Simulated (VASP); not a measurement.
# FeBr3 (FeBr3 monolayer) in VASP: single point with PBEsol+U

Aim: the single point of FeBr3 (FeBr3 monolayer) with PBEsol+U.

All numbers are computed with VASP 6.6.1; they aren't measurements. Logs are shortened: lines on timing, memory, paths and dates and some standing lists are left out, and cuts for length are marked.

### Step 1. The slab as given

The cell holds a slab with vacuum, 16 atoms: a = 6.482 Å, b = 12.963 Å, c = 17.923 Å, α = 90.00°, β = 90.00°, γ = 120.00°.

### Step 2. Single point, PBEsol+U, collinear spin, twin_end start

Contents of INCAR:

```
ALGO     = Normal         # electronic algorithm
EDIFF    = 1E-6           # SCF threshold, eV
ENCUT    = 520            # plane-wave cutoff, eV
GGA      = PS             # functional
ISIF     = 2              # what is computed and relaxed
ISMEAR   = -1             # smearing method
ISPIN    = 2              # spin polarisation
KPAR     = 2            
LASPH    = True           # aspherical terms in the spheres
LCHARG   = True           # write CHGCAR
LDAU     = True           # DFT+U
LDAUJ    = 0 0          
LDAUL    = 2 -1           # shell
LDAUPRINT= 1            
LDAUTYPE = 2            
LDAUU    = 7.2 0          # U, eV
LMAXMIX  = 4              # l up to which the mixer works
LORBIT   = 11             # projections on sites
LREAL    = Auto         
LVHAR    = True         
LWAVE    = False          # write WAVECAR
MAGMOM   = 4.32 -4.32 4.32 -4.32 0.21 -0.21 0.01 -0.01 -0.01 0.01 0.21 -0.21 -0.01 0.01 0.01 -0.01 # initial moments
NBANDS   = 76             # bands
NCORE    = 2            
NELM     = 150            # most SCF steps
PREC     = Accurate       # precision mode
SIGMA    = 0.05           # smearing width, eV
```

Contents of KPOINTS:

```
k-points
0
Gamma
  4 2 1
```

Contents of POSCAR:

```
FeBr3
1.0
    6.4816357490      0.0000000000      0.0000000000
   -6.4816357500     11.2265224340      0.0000000000
    0.0000000000      0.0000000000     17.9230780000
Fe Br
4 12
Direct
    0.9999996670      0.4999996660      0.5003870000
    0.9999996670      0.9999996660      0.5003870000
    0.6666663330      0.1666663340      0.4996130000
    0.6666663330      0.6666663340      0.4996130000
    0.6902400000      0.3330287500      0.5815450000
    0.6902400000      0.8330287500      0.5815450000
    0.3339415000      0.0120907500      0.5815450000
    0.3339415000      0.5120907500      0.5815450000
    0.9758175000      0.1548795000      0.5815450000
    0.9758175000      0.6548795000      0.5815450000
    0.9764260000      0.3336372500      0.4184550000
    0.9764260000      0.8336372500      0.4184550000
    0.3327245000      0.1545752500      0.4184550000
    0.3327245000      0.6545752500      0.4184550000
    0.6908485000      0.0117865000      0.4184550000
    0.6908485000      0.5117865000      0.4184550000
```

Potentials or basis: VASP PAW PBE potentials, release 64 (Fe, Br).

Launch:

```
$ cat potpaw_PBE.64/Fe/POTCAR potpaw_PBE.64/Br/POTCAR > POTCAR
$ mpirun -np 4 vasp_std > vasp.out
```

OUTCAR:

```text
EDIFF = 1E-6
   ENCUT = 520
   GGA = PS
   ISIF = 2
   ISMEAR = -1
   ISPIN = 2
   LASPH = True
   LORBIT = 11
   LREAL = Auto
   NELM = 150
   PREC = Accurate

 ion  position               nearest neighbor table
   1  1.000  0.500  0.500-   8 2.55   5 2.55  10 2.55  11 2.55  14 2.55  16 2.55
   2  1.000  1.000  0.500-   7 2.55   6 2.55   9 2.55  12 2.55  13 2.55  15 2.55
   3  0.667  0.167  0.500-  13 2.55  11 2.55  15 2.55   5 2.55   7 2.55   9 2.55
   4  0.667  0.667  0.500-  14 2.55  12 2.55  16 2.55   6 2.55   8 2.55  10 2.55
   5  0.690  0.333  0.582-   1 2.55   3 2.55
   6  0.690  0.833  0.582-   2 2.55   4 2.55
   7  0.334  0.012  0.582-   2 2.55   3 2.55
   8  0.334  0.512  0.582-   1 2.55   4 2.55
   9  0.976  0.155  0.582-   2 2.55   3 2.55
  10  0.976  0.655  0.582-   1 2.55   4 2.55
  11  0.976  0.334  0.418-   3 2.55   1 2.55
  12  0.976  0.834  0.418-   4 2.55   2 2.55
  13  0.333  0.155  0.418-   3 2.55   2 2.55
  14  0.333  0.655  0.418-   4 2.55   1 2.55
  15  0.691  0.012  0.418-   3 2.55   2 2.55
  16  0.691  0.512  0.418-   4 2.55   1 2.55

  LATTYP: Found a simple orthorhombic cell.
 ALAT       =     6.4816357490
 B/A-ratio  =     1.7320508077
 C/A-ratio  =     2.7652090759

  Lattice vectors:

 A1 = (   6.4816357490,   0.0000000000,   0.0000000000)
 A2 = (  -0.0000000010,  11.2265224340,   0.0000000000)
 A3 = (   0.0000000000,   0.0000000000,  17.9230780000)

Analysis of symmetry for initial positions (statically):
=====================================================================
 Subroutine PRICEL returns following result:

  LATTYP: Found a hexagonal cell.
 ALAT       =     6.4816357490
 C/A-ratio  =     2.7652090759
[... 12 lines left out ...]
 Subroutine GETGRP returns: Found  2 space group operations
 (whereof  1 operations were pure point group operations)
 out of a pool of  8 trial point group operations.

The static configuration has the point symmetry C_1 .
 The point group associated with its full space group is S_2 .

Analysis of symmetry for dynamics (positions and initial velocities):
=====================================================================
 Subroutine PRICEL returns following result:

  LATTYP: Found a hexagonal cell.
 ALAT       =     6.4816357490
 C/A-ratio  =     2.7652090759
[... 12 lines left out ...]
 Subroutine GETGRP returns: Found  2 space group operations
 (whereof  1 operations were pure point group operations)
 out of a pool of  8 trial point group operations.
[... 297 lines left out ...]

 Free energy of the ion-electron system (eV)
  ---------------------------------------------------
  ext. energy  EPLUGINS =         0.00000000
  ---------------------------------------------------
  free energy    TOTEN  =       -52.58665110 eV

  energy without entropy =      -52.58665103  energy(sigma->0) =      -52.58665107

 E-fermi :  -3.7280     XC(G=0):  -3.4372

 val. band max:       -4.6263860695   @ k =   0.0000   0.0000   0.0000
 cond. band min:      -2.8168366345   @ k =   0.0000   0.0000   0.0000
 fundamental gap:      1.8095494350
 Fermi energy:        -3.7280311211

 spin component 1

 k-point     1 :       0.0000    0.0000    0.0000
  band No.  band energies     occupation
      1     -18.7529      1.00000
      2     -18.4488      1.00000
      3     -18.2737      1.00000
      4     -18.1253      1.00000
      5     -18.0224      1.00000
      6     -17.9729      1.00000
[... 427 lines left out ...]
     69       0.9536      0.00000
     70       1.1730      0.00000
 Fermi energy:        -3.7280311211

 spin component 2

 k-point     1 :       0.0000    0.0000    0.0000
  band No.  band energies     occupation
      1     -18.7529      1.00000
      2     -18.4488      1.00000
      3     -18.2737      1.00000
      4     -18.1253      1.00000
      5     -18.0224      1.00000
      6     -17.9729      1.00000
[... 427 lines left out ...]
     69       0.9536      0.00000
     70       1.1730      0.00000
 [bands above 70 left out]

------------------------ aborting loop because EDIFF is reached ----------------------------------------

  FORCE on cell =-STRESS in cart. coord.  units (eV):
  Direction    XX          YY          ZZ          XY          YZ          ZX
  --------------------------------------------------------------------------------------
  -------------------------------------------------------------------------------------
  Total       -3.6374785     -3.7911122     -2.4459072      0.0026019     -0.0039783     -0.0147319
  in kB       -4.4685698     -4.6573058     -3.0047483      0.0031964     -0.0048873     -0.0180978
  external PRESSURE =      -4.0435413 kB  Pullay stress =       0.0000000 kB

 VOLUME and BASIS-vectors are now :
 -----------------------------------------------------------------------------
  energy-cutoff  :      520.00
  volume of cell :     1304.19
      direct lattice vectors                 reciprocal lattice vectors
     6.481635749  0.000000000  0.000000000     0.154282042  0.089074779  0.000000000
    -6.481635750 11.226522434  0.000000000     0.000000000  0.089074779  0.000000000
     0.000000000  0.000000000 17.923078000     0.000000000  0.000000000  0.055793988

 POSITION                                       TOTAL-FORCE (eV/Angst)
 -----------------------------------------------------------------------------------
      3.24082      5.61326      8.96848         0.000293     -0.014252     -0.014855
      0.00000     11.22652      8.96848         0.000293     -0.014252     -0.014855
      3.24082      1.87108      8.95460        -0.000293      0.014252      0.014855
     -0.00000      7.48434      8.95460        -0.000293      0.014252      0.014855
      2.31531      3.73875     10.42308         0.108103      0.010201     -0.134762
     -0.92550      9.35202     10.42308         0.108103      0.010201     -0.134762
[... 8 lines left out ...]
      4.40143      0.13232      7.50000         0.045994      0.103305      0.141763
      1.16061      5.74558      7.50000         0.045994      0.103305      0.141763
 -----------------------------------------------------------------------------------
    total drift:                               -0.000000     -0.000000     -0.000000

  FREE ENERGIE OF THE ION-ELECTRON SYSTEM (eV)
  ---------------------------------------------------
  free  energy   TOTEN  =       -52.5866510982 eV

  energy  without entropy=      -52.5866510334  energy(sigma->0) =      -52.58665107

 total charge

# of ion       s       p       d       tot
------------------------------------------
    1        0.357   0.408   5.787   6.552
    2        0.357   0.408   5.787   6.552
    3        0.357   0.408   5.787   6.552
    4        0.357   0.408   5.787   6.552
    5        1.610   3.211   0.017   4.838
    6        1.610   3.211   0.017   4.838
[... 8 lines left out ...]
   15        1.609   3.212   0.017   4.839
   16        1.609   3.212   0.017   4.839
--------------------------------------------------
tot         20.742  40.174  23.355  84.271

 magnetization (x)

# of ion       s       p       d       tot
------------------------------------------
    1        0.026   0.023   4.148   4.197
    2       -0.026  -0.023  -4.148  -4.197
    3        0.026   0.023   4.148   4.197
    4       -0.026  -0.023  -4.148  -4.197
    5        0.007   0.169  -0.000   0.176
    6       -0.007  -0.169   0.000  -0.176
[... 8 lines left out ...]
   15        0.000   0.008   0.000   0.008
   16       -0.000  -0.008  -0.000  -0.008
--------------------------------------------------
tot          0.000   0.000   0.000   0.000
```

OSZICAR:

```text
N       E                     dE             d eps       ncg     rms          rms(c)
DAV:   1     0.104536247732E+04    0.10454E+04   -0.38398E+04  1824   0.115E+03
DAV:   2     0.156120972287E+03   -0.88924E+03   -0.86708E+03  2496   0.241E+02
DAV:   3    -0.558542910323E+02   -0.21198E+03   -0.20674E+03  2344   0.130E+02
[... 23 lines left out ...]
DAV:  27    -0.525866464889E+02   -0.65269E-05   -0.96588E-07  1296   0.482E-03    0.328E-03
DAV:  28    -0.525866486038E+02   -0.21148E-05   -0.41265E-07  1320   0.450E-03    0.414E-03
DAV:  29    -0.525866498345E+02   -0.12307E-05   -0.21791E-07  1272   0.227E-03    0.291E-03
DAV:  30    -0.525866508564E+02   -0.10220E-05   -0.87925E-08  1272   0.166E-03    0.214E-03
DAV:  31    -0.525866510982E+02   -0.24181E-06   -0.21025E-08  1312   0.133E-03
   1 F= -.52586651E+02 E0= -.52586651E+02  d E =-.648803E-07  mag=    -0.0000
```

Run time: 12 min. Hardware: 4 MPI ranks of Intel Xeon 6975P-C (Granite Rapids), shared host; peak memory 1.2 GiB.

What came out:

| Property | Result |
| --- | --- |
| Free energy | -52.5867 eV |
| Largest force | 0.181 eV/Å |
| Band gap on the k mesh | 1.81 eV |
| Net moment | 0.00 μB per cell |
| Site moments | Fe +4.20, -4.20; Br +0.18, -0.18, +0.01, -0.01 μB |
| Valence electrons inside the program's atomic spheres | Fe 6.55; Br 4.84 |

Forces on the atoms (eV/Å):
```
Fe   0.000 -0.014 -0.015
Fe   0.000 -0.014 -0.015
Fe   0.000  0.014  0.015
Fe   0.000  0.014  0.015
Br   0.108  0.010 -0.135
Br   0.108  0.010 -0.135
Br  -0.065  0.092 -0.142
Br  -0.065  0.092 -0.142
Br  -0.046 -0.103 -0.142
Br  -0.046 -0.103 -0.142
Br  -0.108 -0.010  0.135
Br  -0.108 -0.010  0.135
Br   0.065 -0.092  0.142
Br   0.065 -0.092  0.142
Br   0.046  0.103  0.142
Br   0.046  0.103  0.142
```

Eigenvalues of the final occupation matrices:
| site | spin | trace | eigenvalues |
| --- | --- | --- | --- |
| site 1 d | 1 | 4.98 | 0.98 0.98 0.98 1.03 1.03 |
| site 1 d | 2 | 0.83 | 0.03 0.04 0.04 0.35 0.36 |
| site 2 d | 1 | 0.83 | 0.03 0.04 0.04 0.35 0.36 |
| site 2 d | 2 | 4.98 | 0.98 0.98 0.98 1.03 1.03 |
| site 3 d | 1 | 4.98 | 0.98 0.98 0.98 1.03 1.03 |
| site 3 d | 2 | 0.83 | 0.03 0.04 0.04 0.35 0.36 |
| site 4 d | 1 | 0.83 | 0.03 0.04 0.04 0.35 0.36 |
| site 4 d | 2 | 4.98 | 0.98 0.98 0.98 1.03 1.03 |

Caveat: the PAW data sets were made with another functional, which shifts forces and pressure a little. The state reached can hang on the start; a lower one may exist.
